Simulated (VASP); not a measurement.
Method: PBE GGA, VASP's PBE PAW potentials (set 64) (plane waves; VASP).

The input files of a VASP run:

### KPOINTS
```
Automatic mesh
0
Monkhorst-Pack
2 2 1
0 0 0
```

INCAR:
```
SYSTEM = Mo36H less a layer
PREC = Normal
ENCUT = 400
EDIFF = 1E-5
NELM = 100
ALGO = Fast
LREAL = Auto
LASPH = .TRUE.
ISMEAR = 1
SIGMA = 0.1
GGA = PE
LMAXMIX = 4
LWAVE = .FALSE.
LCHARG = .FALSE.
NELMIN = 4
ISYM = 0
IBRION = 2
ISIF = 2
NSW = 60
EDIFFG = -0.03
```

POSCAR:
```
Mo36H less a layer
1
    9.4542505158    -0.0000000000     0.0000000000
    4.7271252579     6.6851645685    -0.0000000000
    0.0000000000    -0.0000000000    20.6914616290
Mo H
27 1
Direct
  0.0000000000   0.0000000000   0.4461520000
  0.3333330000   0.0000000000   0.4461520000
  0.6666670000   0.0000000000   0.4461520000
  0.0000000000   0.3333330000   0.4461520000
  0.3333330000   0.3333330000   0.4461520000
  0.6666670000   0.3333330000   0.4461520000
  0.0000000000   0.6666670000   0.4461520000
  0.3333330000   0.6666670000   0.4461520000
  0.6666670000   0.6666670000   0.4461520000
 -0.1666670000   0.3333330000   0.5538480000
  0.1666670000   0.3333330000   0.5538480000
  0.5000000000   0.3333330000   0.5538480000
 -0.1666670000   0.6666670000   0.5538480000
  0.1666670000   0.6666670000   0.5538480000
  0.5000000000   0.6666670000   0.5538480000
 -0.1666670000   1.0000000000   0.5538480000
  0.1666670000   1.0000000000   0.5538480000
  0.5000000000   1.0000000000   0.5538480000
  0.0000000000   0.0000000000   0.6615440000
  0.3333330000   0.0000000000   0.6615440000
  0.6666670000   0.0000000000   0.6615440000
  0.0000000000   0.3333330000   0.6615440000
  0.3333330000   0.3333330000   0.6615440000
  0.6666670000   0.3333330000   0.6615440000
  0.0000000000   0.6666670000   0.6615440000
  0.3333330000   0.6666670000   0.6615440000
  0.6666670000   0.6666670000   0.6615440000
  0.4583330000   0.7500000000   0.7170020000
```

POTCAR, in this order: Mo H (PBE.64 set). Program: vasp_std.

What VASP printed:

### OUTCAR
```
 ion  position               nearest neighbor table
   1  0.000  0.000  0.446-   4 2.73   6 2.73   7 2.73   8 2.73  16 2.73  17 2.73   2 3.15   3 3.15
                            10 3.15  14 3.15
   2  0.333  0.000  0.446-  17 2.73   5 2.73   8 2.73   4 2.73  18 2.73   9 2.73   1 3.15  11 3.15
                            15 3.15   3 3.15
   3  0.667  0.000  0.446-  16 2.73   7 2.73   9 2.73   6 2.73  18 2.73   5 2.73   1 3.15  12 3.15
                            13 3.15   2 3.15
   4  0.000  0.333  0.446-   1 2.73   2 2.73   9 2.73  10 2.73  11 2.73   7 2.73   5 3.15   6 3.15
                            17 3.15  13 3.15
   5  0.333  0.333  0.446-  11 2.73   2 2.73   7 2.73  12 2.73   3 2.73   8 2.73   4 3.15  18 3.15
                            14 3.15   6 3.15
   6  0.667  0.333  0.446-  10 2.73   3 2.73   1 2.73  12 2.73   8 2.73   9 2.73   4 3.15  16 3.15
                            15 3.15   5 3.15
   7  0.000  0.667  0.446-   1 2.73   3 2.73   5 2.73  13 2.73  14 2.73   4 2.73   8 3.15   9 3.15
                            16 3.15  11 3.15
   8  0.333  0.667  0.446-  14 2.73   2 2.73   1 2.73  15 2.73   5 2.73   6 2.73   7 3.15  17 3.15
                            12 3.15   9 3.15
   9  0.667  0.667  0.446-  13 2.73   3 2.73   4 2.73  15 2.73   2 2.73   6 2.73   7 3.15  18 3.15
                            10 3.15   8 3.15
  10  0.833  0.333  0.554-  24 2.73   6 2.73  16 2.73  15 2.73  22 2.73   4 2.73  17 2.73  13 2.73
                            12 3.15  19 3.15   1 3.15  27 3.15   9 3.15  11 3.15
  11  0.167  0.333  0.554-  23 2.73   5 2.73  18 2.73  17 2.73  22 2.73   4 2.73  13 2.73  14 2.73
                            12 3.15  20 3.15   2 3.15  25 3.15   7 3.15  10 3.15
  12  0.500  0.333  0.554-  16 2.73  18 2.73  14 2.73  23 2.73  24 2.73   6 2.73   5 2.73  15 2.73
                            10 3.15  11 3.15  21 3.15   3 3.15  26 3.15   8 3.15
  13  0.833  0.667  0.554-  27 2.73   9 2.73  18 2.73  16 2.73  25 2.73   7 2.73  10 2.73  11 2.73
                            15 3.15  21 3.15   3 3.15  22 3.15   4 3.15  14 3.15
  14  0.167  0.667  0.554-  26 2.73   8 2.73  17 2.73  12 2.73  25 2.73   7 2.73  16 2.73  11 2.73
                            15 3.15  19 3.15   1 3.15  23 3.15   5 3.15  13 3.15
  15  0.500  0.667  0.554-  17 2.73  18 2.73  10 2.73  26 2.73  27 2.73   9 2.73   8 2.73  12 2.73
                            13 3.15  14 3.15  20 3.15   2 3.15  24 3.15   6 3.15
  16  0.833  0.000  0.554-  21 2.73   3 2.73  12 2.73  13 2.73  10 2.73  19 2.73   1 2.73  14 2.73
                            18 3.15  24 3.15  25 3.15   7 3.15   6 3.15  17 3.15
  17  0.167  0.000  0.554-  20 2.73   2 2.73  14 2.73  15 2.73  11 2.73  19 2.73   1 2.73  10 2.73
                            18 3.15  22 3.15  26 3.15   8 3.15   4 3.15  16 3.15
  18  0.500  0.000  0.554-  11 2.73  12 2.73  13 2.73  15 2.73  20 2.73  21 2.73   2 2.73   3 2.73
                            16 3.15  17 3.15  23 3.15  27 3.15   5 3.15   9 3.15
  19  0.000  0.000  0.662-  22 2.73  24 2.73  25 2.73  26 2.73  16 2.73  17 2.73  20 3.15  21 3.15
                            10 3.15  14 3.15
  20  0.333  0.000  0.662-  28 2.03  17 2.73  23 2.73  26 2.73  22 2.73  18 2.73  27 2.73  19 3.15
...
```

**OSZICAR**
```
...
RMM:   8    -0.277076684597E+03    0.33118E-03   -0.28380E-03  1072   0.101E-01    0.889E-02
RMM:   9    -0.277076697795E+03   -0.13198E-04   -0.97794E-04  1046   0.606E-02    0.510E-02
RMM:  10    -0.277076668869E+03    0.28926E-04   -0.31311E-04   995   0.371E-02    0.221E-02
RMM:  11    -0.277076679921E+03   -0.11052E-04   -0.15608E-04   854   0.192E-02    0.132E-02
RMM:  12    -0.277076679364E+03    0.55701E-06   -0.26703E-05   490   0.114E-02
   3 F= -.27707668E+03 E0= -.27707967E+03  d E =-.557315E+00
       N       E                     dE             d eps       ncg     rms          rms(c)
DAV:   1    -0.277077229507E+03   -0.54959E-03   -0.43804E-01   912   0.179E+00    0.158E-01
RMM:   2    -0.277077277165E+03   -0.47659E-04   -0.30513E-03   820   0.167E-01    0.119E-01
RMM:   3    -0.277077413047E+03   -0.13588E-03   -0.13996E-03  1068   0.672E-02    0.829E-02
RMM:   4    -0.277077526702E+03   -0.11365E-03   -0.15941E-03  1015   0.612E-02    0.773E-02
RMM:   5    -0.277077336158E+03    0.19054E-03   -0.30663E-04   853   0.415E-02    0.225E-02
RMM:   6    -0.277077340418E+03   -0.42603E-05   -0.16288E-04   823   0.207E-02    0.838E-03
RMM:   7    -0.277077341036E+03   -0.61769E-06   -0.26750E-05   473   0.112E-02
   4 F= -.27707734E+03 E0= -.27707995E+03  d E =-.557976E+00
       N       E                     dE             d eps       ncg     rms          rms(c)
DAV:   1    -0.277093367469E+03   -0.16027E-01   -0.45451E+00   812   0.598E+00    0.555E-01
RMM:   2    -0.277097208712E+03   -0.38412E-02   -0.74796E-02   891   0.709E-01    0.510E-01
RMM:   3    -0.277096820977E+03    0.38773E-03   -0.27109E-02  1021   0.324E-01    0.309E-01
RMM:   4    -0.277099568881E+03   -0.27479E-02   -0.27051E-02  1061   0.253E-01    0.309E-01
RMM:   5    -0.277095733396E+03    0.38355E-02   -0.73398E-03   861   0.187E-01    0.883E-02
RMM:   6    -0.277096000253E+03   -0.26686E-03   -0.45049E-03  1144   0.104E-01    0.510E-02
RMM:   7    -0.277096002233E+03   -0.19797E-05   -0.69290E-04  1031   0.520E-02    0.295E-02
RMM:   8    -0.277095990409E+03    0.11824E-04   -0.20787E-04   934   0.242E-02    0.132E-02
RMM:   9    -0.277095988977E+03    0.14317E-05   -0.42762E-05   542   0.135E-02
   5 F= -.27709599E+03 E0= -.27709859E+03  d E =-.186479E-01
       N       E                     dE             d eps       ncg     rms          rms(c)
DAV:   1    -0.277096457558E+03   -0.46715E-03   -0.16721E-01   880   0.114E+00    0.108E-01
RMM:   2    -0.277096604103E+03   -0.14654E-03   -0.29573E-03   896   0.139E-01    0.101E-01
RMM:   3    -0.277096575477E+03    0.28626E-04   -0.95282E-04  1010   0.634E-02    0.585E-02
RMM:   4    -0.277096720262E+03   -0.14478E-03   -0.10747E-03  1077   0.493E-02    0.644E-02
RMM:   5    -0.277096557912E+03    0.16235E-03   -0.35978E-04   874   0.380E-02    0.174E-02
RMM:   6    -0.277096568369E+03   -0.10457E-04   -0.17157E-04   874   0.211E-02    0.845E-03
RMM:   7    -0.277096568218E+03    0.15088E-06   -0.19347E-05   454   0.103E-02
   6 F= -.27709657E+03 E0= -.27709918E+03  d E =-.192272E-01
       N       E                     dE             d eps       ncg     rms          rms(c)
DAV:   1    -0.277103297225E+03   -0.67289E-02   -0.67087E-01   832   0.229E+00    0.210E-01
RMM:   2    -0.277103962395E+03   -0.66517E-03   -0.86203E-03   901   0.237E-01    0.152E-01
RMM:   3    -0.277104408304E+03   -0.44591E-03   -0.59639E-03  1108   0.127E-01    0.132E-01
RMM:   4    -0.277103956540E+03    0.45176E-03   -0.24750E-03   964   0.917E-02    0.656E-02
RMM:   5    -0.277103869966E+03    0.86574E-04   -0.78705E-04   994   0.605E-02    0.279E-02
RMM:   6    -0.277103879156E+03   -0.91895E-05   -0.25194E-04   992   0.278E-02    0.169E-02
RMM:   7    -0.277103874584E+03    0.45719E-05   -0.38079E-05   552   0.135E-02
   7 F= -.27710387E+03 E0= -.27710653E+03  d E =-.730637E-02
       N       E                     dE             d eps       ncg     rms          rms(c)
DAV:   1    -0.277106252779E+03   -0.23736E-02   -0.65047E-01   782   0.225E+00    0.210E-01
RMM:   2    -0.277106873625E+03   -0.62085E-03   -0.84310E-03   902   0.235E-01    0.149E-01
RMM:   3    -0.277107431379E+03   -0.55775E-03   -0.61899E-03  1111   0.127E-01    0.134E-01
RMM:   4    -0.277106936347E+03    0.49503E-03   -0.26935E-03   971   0.932E-02    0.656E-02
RMM:   5    -0.277106853806E+03    0.82541E-04   -0.84794E-04  1013   0.609E-02    0.291E-02
RMM:   6    -0.277106859185E+03   -0.53785E-05   -0.23683E-04   979   0.278E-02    0.166E-02
RMM:   7    -0.277106855205E+03    0.39798E-05   -0.38615E-05   551   0.134E-02
   8 F= -.27710686E+03 E0= -.27710958E+03  d E =-.102870E-01
       N       E                     dE             d eps       ncg     rms          rms(c)
DAV:   1    -0.277106925591E+03   -0.66406E-04   -0.22450E-02   912   0.417E-01    0.393E-02
RMM:   2    -0.277106949718E+03   -0.24128E-04   -0.33037E-04   910   0.464E-02    0.282E-02
RMM:   3    -0.277106972557E+03   -0.22838E-04   -0.23162E-04   971   0.249E-02    0.250E-02
RMM:   4    -0.277106955383E+03    0.17174E-04   -0.93173E-05   722   0.173E-02    0.123E-02
RMM:   5    -0.277106952688E+03    0.26952E-05   -0.21112E-05   457   0.114E-02
   9 F= -.27710695E+03 E0= -.27710970E+03  d E =-.103845E-01
       N       E                     dE             d eps       ncg     rms          rms(c)
DAV:   1    -0.277109130688E+03   -0.21753E-02   -0.13519E+00   778   0.326E+00    0.188E-01
RMM:   2    -0.277110072500E+03   -0.94181E-03   -0.14361E-02   888   0.312E-01    0.157E-01
RMM:   3    -0.277110345059E+03   -0.27256E-03   -0.67821E-03  1103   0.144E-01    0.947E-02
RMM:   4    -0.277110349782E+03   -0.47229E-05   -0.19139E-03  1012   0.825E-02    0.353E-02
RMM:   5    -0.277110385768E+03   -0.35986E-04   -0.61358E-04  1121   0.418E-02    0.210E-02
RMM:   6    -0.277110392977E+03   -0.72093E-05   -0.17235E-04   900   0.215E-02    0.131E-02
RMM:   7    -0.277110390068E+03    0.29098E-05   -0.32132E-05   513   0.114E-02
  10 F= -.27711039E+03 E0= -.27711330E+03  d E =-.343738E-02
       N       E                     dE             d eps       ncg     rms          rms(c)
DAV:   1    -0.277110531148E+03   -0.13817E-03   -0.11281E-01   848   0.940E-01    0.548E-02
RMM:   2    -0.277110622538E+03   -0.91390E-04   -0.13301E-03   907   0.925E-02    0.461E-02
RMM:   3    -0.277110654167E+03   -0.31629E-04   -0.66744E-04  1114   0.433E-02    0.287E-02
RMM:   4    -0.277110667965E+03   -0.13798E-04   -0.21650E-04   951   0.257E-02    0.188E-02
RMM:   5    -0.277110661053E+03    0.69117E-05   -0.88925E-05   704   0.160E-02
  11 F= -.27711066E+03 E0= -.27711362E+03  d E =-.370837E-02
       N       E                     dE             d eps       ncg     rms          rms(c)
DAV:   1    -0.277110663608E+03    0.43569E-05   -0.52012E-03   912   0.202E-01    0.125E-02
RMM:   2    -0.277110669285E+03   -0.56769E-05   -0.70877E-05   671   0.218E-02    0.867E-03
RMM:   3    -0.277110671683E+03   -0.23982E-05   -0.24718E-05   465   0.106E-02    0.610E-03
RMM:   4    -0.277110672505E+03   -0.82138E-06   -0.13355E-05   444   0.780E-03
  12 F= -.27711067E+03 E0= -.27711364E+03  d E =-.371982E-02
       N       E                     dE             d eps       ncg     rms          rms(c)
DAV:   1    -0.277110998261E+03   -0.32658E-03   -0.30993E-01   778   0.156E+00    0.897E-02
RMM:   2    -0.277111211446E+03   -0.21319E-03   -0.31711E-03   901   0.144E-01    0.669E-02
RMM:   3    -0.277111384780E+03   -0.17333E-03   -0.20002E-03  1142   0.689E-02    0.585E-02
RMM:   4    -0.277111353975E+03    0.30805E-04   -0.80514E-04  1017   0.460E-02    0.385E-02
RMM:   5    -0.277111314739E+03    0.39236E-04   -0.23823E-04   982   0.319E-02    0.166E-02
RMM:   6    -0.277111313805E+03    0.93376E-06   -0.51039E-05   584   0.155E-02
  13 F= -.27711131E+03 E0= -.27711427E+03  d E =-.641301E-03
```

OUTCAR:
```
------------------------ aborting loop because EDIFF is reached ----------------------------------------
  FORCE on cell =-STRESS in cart. coord.  units (eV):
  Direction    XX          YY          ZZ          XY          YZ          ZX
  --------------------------------------------------------------------------------------
  Total      -26.1279031    -26.1396886     -0.3412836     -0.0378160      0.0393214     -0.0264164
  in kB      -32.0099327    -32.0243714     -0.4181149     -0.0463293      0.0481736     -0.0323634
  external PRESSURE =     -21.4841396 kB  Pullay stress =       0.0000000 kB
  volume of cell :     1307.77
      direct lattice vectors                 reciprocal lattice vectors
     9.454250516  0.000000000  0.000000000     0.105772530 -0.074792474  0.000000000
     4.727125258  6.685164569  0.000000000     0.000000000  0.149584949  0.000000000
     0.000000000  0.000000000 20.691461629     0.000000000  0.000000000  0.048329114
 POSITION                                       TOTAL-FORCE (eV/Angst)
 -----------------------------------------------------------------------------------
      9.45440      0.00156      9.32346        -0.002142     -0.008199      0.008306
      7.87836      6.68412      9.32685        -0.001638     -0.004615     -0.005557
      6.30240      0.00151      9.32347         0.004521     -0.006826      0.007261
      1.57681      2.22156      9.32357        -0.003148      0.003064     -0.005153
      4.72598      2.22110      9.32361         0.000951      0.003942     -0.005157
      7.87918      2.22927      9.32930        -0.002180      0.000029     -0.000678
     12.60502      4.46008      9.32807         0.000595      0.003354      0.012589
      6.30584      4.46229      9.32071        -0.001687     -0.002805      0.003046
      9.45020      4.46227      9.32037         0.003470     -0.004379      0.003887
      9.45518      2.22836     11.46400        -0.002350     -0.007129     -0.001820
      3.15181      2.23066     11.45644         0.000112      0.004512     -0.002174
      6.30315      2.22815     11.46394         0.000099     -0.008719      0.001738
     11.02772      4.45432     11.44922        -0.001211      0.010800     -0.005251
      4.72790      4.45416     11.44921         0.002155      0.010427     -0.002357
      7.87801      4.45701     11.46533         0.002246      0.005934     -0.013256
     12.60575      6.68416     11.46189         0.000972     -0.012943      0.010190
      1.57637      0.00071     11.47133        -0.003272      0.004405      0.000992
      4.72652      0.00095     11.47155         0.003054     -0.000458     -0.001148
      4.72697      6.67005     13.60458        -0.002274      0.008561      0.001396
      3.15054      0.01784     13.60901         0.000571      0.007688     -0.000810
     11.03349      6.67009     13.60464        -0.000940      0.009041      0.001974
     11.03107      2.24228     13.60514        -0.002744      0.006140     -0.001166
      4.72789      2.24239     13.60502         0.005394      0.001758     -0.000327
      7.87998      2.18939     13.58998         0.000036     -0.010670      0.009033
      3.15047      4.44616     13.60646         0.000645     -0.015992      0.002842
      6.28866      4.44577     13.62986         0.011796     -0.002391     -0.006552
      9.46626      4.44753     13.63051        -0.011534      0.003858     -0.006160
      7.87762      5.06727     14.69627        -0.001498      0.001616     -0.005691
 -----------------------------------------------------------------------------------
    total drift:                                0.028468     -0.020069     -0.031306
  FREE ENERGIE OF THE ION-ELECTRON SYSTEM (eV)
  ---------------------------------------------------
  free  energy   TOTEN  =      -277.1113138055 eV

  energy  without entropy=     -277.1201950466  energy(sigma->0) =     -277.11427422

 reached required accuracy - stopping structural energy minimisation
```
(Selected blocks of OUTCAR.)

CONTCAR:
```
Mo36H less a layer
   1.00000000000000
     9.4542505158000001    0.0000000000000000    0.0000000000000000
     4.7271252579000000    6.6851645685000003    0.0000000000000000
     0.0000000000000000    0.0000000000000000   20.6914616289999991
  Mo              H
    27     1
Direct
     0.9998997588393398    0.0002329070297423    0.4505946512946622
     0.3333917311000459    0.9998443571698398    0.4507581767198880
     0.6665080143277318    0.0002265312742693    0.4505950366366210
     0.0006274856518767    0.3323114466865431    0.4506000171078266
     0.3337575046278115    0.3322436482777233    0.4506017107269160
     0.6666686960558702    0.3334650786094646    0.4508766099804342
     0.9996851846706468    0.6671602463177203    0.4508175384017462
     0.3332393182271583    0.6674914559119129    0.4504616584221162
     0.6658274441114852    0.6674891331202143    0.4504454537248209
     0.8334335340713346    0.3333297126068797    0.5540449881474705
     0.1665376974220696    0.3336739070741372    0.5536795150075629
     0.5000505609401424    0.3332981760136289    0.5540420862959143
     0.8332803924445916    0.6662989471974671    0.5533304740245455
     0.1669442638053073    0.6662745664265628    0.5533299831092143
     0.4999258116464874    0.6667018863071289    0.5541090544407812
     0.8334171449883320    0.9998495124947451    0.5539431819579034
     0.1666831452860202    0.0001069463110117    0.5543993944398650
     0.4998656200811971    0.0001415289120308    0.5544100214557021
     0.0011142205404553    0.9977388537250503    0.6574970921455940
     0.3319054931092681    0.0026692123486314    0.6577113449374050
     0.6681673117623114    0.9977456809877585    0.6575002453130253
     0.9990786203824092    0.3354107196653223    0.6575242874426508
     0.3323669671555696    0.3354272129797802    0.6575184253617519
     0.6697357887662402    0.3274993748458271    0.6567918328597506
     0.0006938198604708    0.6650779513019217    0.6575882561573481
     0.3326574916277413    0.6650200157311689    0.6587188623599681
     0.6686278637441578    0.6652839541944539    0.6587503764155968
     0.4542421147539317    0.7579870364790636    0.7102577251129125
```

The cell holds a wide vacuum, so values per volume refer to the whole cell.

The cell is a thin slab with vacuum, built from Mo (bcc): H adatom in a threefold hollow site of the close-packed face, an end point of a hop between such sites.
